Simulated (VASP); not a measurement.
Method: PBEsol GGA, VASP's PBE PAW potentials (set 64) (plane waves; VASP).

The input files of a VASP run:

**POSCAR**
```
Sr2Sb
9.423410
 -0.2630721788   0.2630721788   0.9282166434
  0.2630721788  -0.2630721788   0.9282166434
  0.2630721788   0.2630721788  -0.9282166434
Sr Sb
4 2
Cart
  0.2630721788   0.0000000000   0.0000000000
  0.0000000000   0.2630721788   0.0000000000
  0.0000000000  -0.0000000000   0.5976044394
 -0.0000000000   0.0000000000   1.2588288475
 -0.0000000000   0.0000000000   0.2500058707
 -0.0000000000   0.0000000000   1.6064274161
```

INCAR:
```
SYSTEM = Sr2Sb
PREC = Accurate
ENCUT = 300
EDIFF = 1E-6
NELM = 100
ALGO = Normal
LREAL = .FALSE.
LASPH = .TRUE.
ISMEAR = -1
SIGMA = 0.1
GGA = PS
LMAXMIX = 4
LWAVE = .FALSE.
LCHARG = .FALSE.
ISIF = 2
```

File KPOINTS:
```
Automatic mesh
0
Gamma
4 4 4
0 0 0
```

POTCAR, in this order: Sr_sv Sb (PBE.64 set). Program: vasp_std.

The resulting files:

OUTCAR:
```
 ion  position               nearest neighbor table
   1  0.000  0.500  0.500-   5 3.42   6 3.42   5 3.42   6 3.42   2 3.51   2 3.51   2 3.51   2 3.51
                             3 3.98   4 3.98   3 3.98   4 3.98
   2  0.500  0.000  0.500-   5 3.42   6 3.42   5 3.42   6 3.42   1 3.51   1 3.51   1 3.51   1 3.51
                             3 3.98   4 3.98   3 3.98   4 3.98
   3  0.322  0.322  0.000-   5 3.28   6 3.59   6 3.59   6 3.59   6 3.59   2 3.98   1 3.98   2 3.98
                             1 3.98   4 4.32   4 4.32   4 4.32   4 4.32
   4  0.678  0.678  0.000-   6 3.28   5 3.59   5 3.59   5 3.59   5 3.59   1 3.98   2 3.98   1 3.98
                             2 3.98   3 4.32   3 4.32   3 4.32   3 4.32
   5  0.135  0.135  0.000-   3 3.28   2 3.42   1 3.42   1 3.42   2 3.42   4 3.59   4 3.59   4 3.59
                             4 3.59
   6  0.865  0.865  0.000-   4 3.28   1 3.42   2 3.42   1 3.42   2 3.42   3 3.59   3 3.59   3 3.59
                             3 3.59
  LATTYP: Found a body centered tetragonal cell.
 ALAT       =     4.9580740000
 C/A-ratio  =     3.5283725092
 Subroutine PRICEL returns:
 Original cell was already a primitive cell.
 Subroutine GETGRP returns: Found 16 space group operations
The static configuration has the point symmetry D_4h.
The dynamic configuration has the point symmetry D_4h.
 Subroutine INISYM returns: Found 16 space group operations
 Subroutine IBZKPT returns following result:
 Found     13 irreducible k-points:

 Following reciprocal coordinates:
            Coordinates               Weight
  0.000000  0.000000  0.000000      1.000000
  0.250000  0.000000 -0.000000      8.000000
  0.500000  0.000000 -0.000000      4.000000
  0.250000  0.250000 -0.000000      8.000000
  0.500000  0.250000 -0.000000     16.000000
 -0.250000  0.250000  0.000000      4.000000
  0.500000  0.500000 -0.000000      2.000000
  0.250000  0.250000  0.250000      2.000000
 -0.250000  0.250000  0.250000      4.000000
  0.500000  0.500000  0.250000      4.000000
 -0.250000  0.500000  0.250000      8.000000
 -0.250000 -0.250000  0.250000      2.000000
  0.500000  0.500000  0.500000      1.000000
   k-points           NKPTS =     13   k-points in BZ     NKDIM =     13   number of bands    NBANDS=     30
   number of dos      NEDOS =    301   number of ions     NIONS =      6
   total plane-waves  NPLWV = 157464
   dimension x,y,z NGX =    54 NGY =   54 NGZ =   54
   dimension x,y,z NGXF=   108 NGYF=  108 NGZF=  108
   ions per type =               4   2
   PREC   = accura    normal or accurate (medium, high low for compatibility)
   ISTART =      0    job   : 0-new  1-cont  2-samecut
   ICHARG =      2    charge: 1-file 2-atom 10-const
   ISPIN  =      1    spin polarized calculation?
   LNONCOLLINEAR =      F non collinear calculations
   LSORBIT =      F    spin-orbit coupling
   INIWAV =      1    electr: 0-lowe 1-rand  2-diag
   ENCUT  =  300.0 eV  22.05 Ry    4.70 a.u.  13.31 13.31 13.31*2*pi/ulx,y,z
   NELM   =    100;   NELMIN=  2; NELMDL= -5     # of ELM steps
   EDIFF  = 0.1E-05   stopping-criterion for ELM
   LREAL  =      F    real-space projection
   NLSPLINE    = F    spline interpolate recip. space projectors
   LMAXMIX     =    4 max onsite mixed and CHGCAR
   VOSKOWN=      0    Vosko Wilk Nusair interpolation
   EDIFFG = 0.1E-04   stopping-criterion for IOM
   NSW    =      0    number of steps for IOM
   NBLOCK =      1;   KBLOCK =      1    inner block; outer block
   IBRION =     -1    ionic relax: 0-MD 1-quasi-New 2-CG
   NFREE  =      0    steps in history (QN), initial steepest desc. (CG)
   ISIF   =      2    stress and relaxation
   ISYM   =      2    0-nonsym 1-usesym 2-fastsym
   TEIN   =    0.0    initial temperature
   TEBEG  =    0.0;   TEEND  =   0.0 temperature during run
   SMASS  =  -3.00    Nose mass-parameter (am)
   PSTRESS=    0.0 pullay stress
   NELECT =      50.0000    total number of electrons
   EFERMI =   0.00;   METHOD = LEGACY
   ISMEAR =    -1;   SIGMA  =   0.10  broadening in eV -4-tet -1-fermi 0-gaus
   IALGO  =     38    algorithm
...
```

OSZICAR:
```
       N       E                     dE             d eps       ncg     rms          rms(c)
DAV:   1     0.270881467385E+03    0.27088E+03   -0.17367E+04   780   0.955E+02
DAV:   2     0.627147050495E+01   -0.26461E+03   -0.25814E+03   874   0.272E+02
DAV:   3    -0.207096104581E+02   -0.26981E+02   -0.26622E+02  1170   0.648E+01
DAV:   4    -0.223515305757E+02   -0.16419E+01   -0.16379E+01  1196   0.161E+01
DAV:   5    -0.224099658527E+02   -0.58435E-01   -0.58429E-01  1150   0.275E+00    0.347E+01
DAV:   6    -0.218648936643E+02    0.54507E+00   -0.11328E+00   918   0.340E+00    0.204E+01
DAV:   7    -0.217915929185E+02    0.73301E-01   -0.11201E+00  1108   0.409E+00    0.257E+00
DAV:   8    -0.217801379402E+02    0.11455E-01   -0.29187E-01   990   0.176E+00    0.778E-01
DAV:   9    -0.217801787982E+02   -0.40858E-04   -0.36405E-02   932   0.676E-01    0.398E-01
DAV:  10    -0.217802107310E+02   -0.31933E-04   -0.46206E-03  1108   0.253E-01    0.110E-01
DAV:  11    -0.217802667186E+02   -0.55988E-04   -0.35231E-04  1118   0.888E-02    0.462E-02
DAV:  12    -0.217802678609E+02   -0.11424E-05   -0.28785E-05  1164   0.247E-02    0.122E-02
DAV:  13    -0.217802691349E+02   -0.12740E-05   -0.47181E-06   752   0.113E-02    0.628E-03
DAV:  14    -0.217802690580E+02    0.76845E-07   -0.70439E-07   552   0.439E-03
   1 F= -.21780269E+02 E0= -.21744799E+02  d E =-.709403E-01
```

**OUTCAR**
```
------------------------ aborting loop because EDIFF is reached ----------------------------------------
  FORCE on cell =-STRESS in cart. coord.  units (eV):
  Direction    XX          YY          ZZ          XY          YZ          ZX
  --------------------------------------------------------------------------------------
  Total        0.3127861      0.3127861      0.8149328      0.0000000      0.0000000     -0.0000000
  in kB        2.3306366      2.3306366      6.0722402      0.0000000      0.0000000     -0.0000000
  external PRESSURE =       3.5778378 kB  Pullay stress =       0.0000000 kB
  volume of cell :      215.02
      direct lattice vectors                 reciprocal lattice vectors
    -2.479037000  2.479037000  8.746966000     0.000000000  0.201691221  0.057162678
     2.479037000 -2.479037000  8.746966000     0.201691221  0.000000000  0.057162678
     2.479037000  2.479037000 -8.746966000     0.201691221  0.201691221  0.000000000
 POSITION                                       TOTAL-FORCE (eV/Angst)
 -----------------------------------------------------------------------------------
      2.47904      0.00000      0.00000        -0.000000     -0.000000     -0.000000
      0.00000      2.47904      0.00000        -0.000000     -0.000000     -0.000000
      0.00000      0.00000      5.63147        -0.000000     -0.000000     -0.007498
      0.00000      0.00000     11.86246        -0.000000     -0.000000      0.007498
      0.00000      0.00000      2.35591         0.000000      0.000000     -0.022650
      0.00000      0.00000     15.13802         0.000000      0.000000      0.022650
 -----------------------------------------------------------------------------------
    total drift:                               -0.000000     -0.000000      0.000000
  FREE ENERGIE OF THE ION-ELECTRON SYSTEM (eV)
  ---------------------------------------------------
  free  energy   TOTEN  =       -21.7802690580 eV

  energy  without entropy=      -21.7093287750  energy(sigma->0) =      -21.74479892
```
(Selected blocks of OUTCAR.)

At this cut-off the stress carries a Pulay error, which pulls relaxed volumes low.

The structure comes from a computed database's Sr2Sb entry; how it stands against other phases isn't given here. The cell was not relaxed at this level, and its volume differs by -5.9 % from the start's. The k-mesh is coarse (spacing up to 0.45 per Å, 2π included), so the numbers may not be converged in it.
